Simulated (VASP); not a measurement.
Crystal: Ge3P4.

```
Ge P
1.0
    -2.51813    2.51813    5.00817
     2.51813   -2.51813    5.00817
     2.51813    2.51813   -5.00817
Ge P
3 4
Direct
  0.25000 0.75000 0.50000
  0.50000 0.50000 0.00000
  0.75000 0.25000 0.50000
  0.00000 0.50000 0.50000
  0.25060 0.25060 0.00000
  0.50000 0.00000 0.50000
  0.74940 0.74940 0.00000
```

The cell was built by a generator and needn't be a form met in nature.

* Program: VASP 6.6.1
* Task: relaxation of cell and atoms
* Functional: PBE
* Potentials or basis: VASP PAW PBE potentials, release 64 (Ge_d, P)
* Cutoff: 520 eV
* k mesh: 4 × 4 × 4
* Occupations: gaussian, width 0.15 eV
* Spin: no spin polarisation

At the start: pressure 1.6 GPa; volume 18.15 Å³/atom.

**Question.** How do energy, volume and symmetry change on relaxing?

**Answer.** Over 19 steps the energy falls by 3.9 meV/atom and the volume is 18.66 Å³/atom (+2.8 %); space group I4/mmm (No. 139, to 0.05 Å).

The path:
| step | energy change (eV) | largest force (eV/Å) | pressure (GPa) | volume (Å³) |
| --- | --- | --- | --- | --- |
| 1 | 0.0000 | 0.0560 | 1.59 | 127.03 |
| 2 | -0.0254 | 0.1071 | 0.75 | 130.36 |
| 3 | -0.0085 | 0.1567 | -1.11 | 133.79 |
| 4 | -0.0232 | 0.1268 | -1.46 | 131.83 |
| 5 | -0.0255 | 0.1133 | 0.92 | 130.90 |
| 6 | -0.0247 | 0.1225 | -1.73 | 131.36 |
| 7 | -0.0253 | 0.1157 | 0.53 | 131.07 |
| 8 | -0.0250 | 0.1202 | -0.77 | 131.22 |
| 9 | -0.0239 | 0.0427 | 0.96 | 129.43 |
| 10 | -0.0264 | 0.0880 | 0.15 | 130.46 |
| 11 | -0.0264 | 0.0957 | 0.19 | 130.49 |
| 12 | -0.0260 | 0.1037 | -1.51 | 130.85 |
| 13 | -0.0264 | 0.0901 | 1.31 | 130.51 |
| 14 | -0.0262 | 0.0969 | -0.64 | 130.68 |
| 15 | -0.0263 | 0.0937 | -0.32 | 130.61 |
| 16 | -0.0263 | 0.0882 | 0.24 | 130.55 |
| 17 | -0.0263 | 0.0924 | 0.16 | 130.56 |
| 18 | -0.0263 | 0.0956 | 0.05 | 130.57 |
| 19 | -0.0271 | 0.0670 | -0.11 | 130.64 |

Final structure:
```
Ge P
1.0
    -2.54660    2.54660    5.03599
     2.54660   -2.54660    5.03599
     2.54660    2.54660   -5.03599
Ge P
3 4
Direct
  0.25000 0.75000 0.50000
  0.50000 0.50000 0.00000
  0.75000 0.25000 0.50000
  0.00000 0.50000 0.50000
  0.25158 0.25158 0.00000
  0.50000 0.00000 0.50000
  0.74842 0.74842 0.00000
```

Caveat: the k mesh is coarse (spacing up to 0.44 Å⁻¹), so the values aren't converged; the relaxation stopped at a loose force limit of 0.08 eV/Å, so its end isn't a converged minimum.

Run time: the PBE cell relaxation behind this (7 atoms in its input) took 2.5 min of wall time on one MPI rank of Intel Xeon 6975P-C (Granite Rapids). Command: `mpirun -np 1 vasp_std > vasp.out`. The host was shared, so the time is rough.
